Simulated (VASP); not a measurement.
Here is a VASP 6.6.1 calculation.

Contents of INCAR:

```
ALGO = Normal
EDIFF = 1E-6
ENCUT = 520
GGA = PE
ISIF = 2
ISMEAR = 0
LASPH = T
LCHARG = T
LELF = T
LREAL = F
LVHAR = T
LWAVE = F
NBANDS = 19
NELM = 100
PREC = Accurate
SIGMA = 0.05
```

File KPOINTS:

```
k-points
0
Gamma
  10 10 10
```

POSCAR

```
RaF2
1.0
    0.0000000000      3.2210957254      3.2210957254
    3.2210957254      0.0000000000      3.2210957254
    3.2210957254      3.2210957254      0.0000000000
Ra F
1 2
Direct
    0.0000000000      0.0000000000      0.0000000000
    0.2500000000      0.2500000000      0.2500000000
    0.7500000000      0.7500000000      0.7500000000
```

Potentials or basis: VASP PAW PBE potentials, release 64 (Ra_sv, F).

Launch:

```bash
$ cat potpaw_PBE.64/Ra_sv/POTCAR potpaw_PBE.64/F/POTCAR > POTCAR
$ mpirun -np 1 vasp_std > vasp.out
```

**Question.** Estimate the band gap on the k mesh.

**Answer.** 5.94 eV, indirect (least direct gap 6.07 eV).

**Question.** What does it give for the pressure?

**Answer.** -0.1 GPa.

Caveat: spin-orbit coupling is left out, which moves the levels of the heavy elements. A k mesh can miss the band edges.

Run time: the PBE single point behind this (3 atoms in its input) took 2.2 min of wall time on one MPI rank of AMD EPYC 7R13 (Zen 3). The host was shared with other jobs.
